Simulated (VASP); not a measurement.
VASP runs on PtCl2 (space group Pnnm) share one base input (LDA (Ceperley-Alder, Perdew-Zunger), plane waves, VASP's LDA PAW potentials (set 64)) and change the settings named in each case.

**INCAR**
```
# general
SYSTEM   =  PtCl2
PREC     =  Accurate
ENCUT    =  300   # plane-wave cut-off (eV)
LREAL    =  F   # projection in real space or not
LASPH    =  T   # aspherical one-centre terms

# electronic loop
EDIFF    =  1E-6   # SCF stop (eV)
NELM     =  100
ALGO     =  Normal
LMAXMIX  =  6   # l cut-off of mixed one-centre charges

# smearing
ISMEAR   =  -1   # Fermi-Dirac
SIGMA    =  0.02

# ions
ISIF     =  2   # forces and stress, cell fixed

# output
LWAVE    =  F
LCHARG   =  F
```

File POSCAR:
```
PtCl2
1
    3.7622800000     0.0000000000     0.0000000000
    0.0000000000    11.2088000000     0.0000000000
    0.0000000000     0.0000000000     3.4315700000
Pt Cl
2 4
Direct
  0.0000000000   0.0000000000   0.5000000000
  0.5000000000   0.5000000000   0.0000000000
  0.8889000000   0.8666500000   0.0000000000
  0.1111000000   0.1333500000   0.0000000000
  0.3889000000   0.6333500000   0.5000000000
  0.6111000000   0.3666500000   0.5000000000
```

KPOINTS:
```
kpoints
0
G
  6 2 7
0 0 0
```

POTCAR, in this order: Pt Cl (LDA.64 set). Program: vasp_std.

```csv
change,E (eV/atom),P (GPa)
base run,-4.2928,-4.55
"GGA = PS, POTCAR Pt Cl (PBE.64 set)",-3.9554,-2.36
"GGA_COMPAT = .FALSE., LNONCOLLINEAR = .TRUE., LSORBIT = .TRUE., MAGMOM = 0.0 0.0 0.0 0.0 0.0 0.0 0.0 0.0 0.0 0.0 0.0 0.0 0.0 0.0 0.0 0.0 0.0 0.0, program vasp_ncl",-4.4177,-4.14
KPOINTS 1×1×1 Γ-centred mesh,-3.8612,-3.14
```
 Energies of different potentials or functionals have different zeros. At this cut-off the stress carries a Pulay error, which pulls relaxed volumes low.

The structure comes from a computed database's PtCl2 entry; how it stands against other phases isn't given here. The cell was not relaxed at this level.
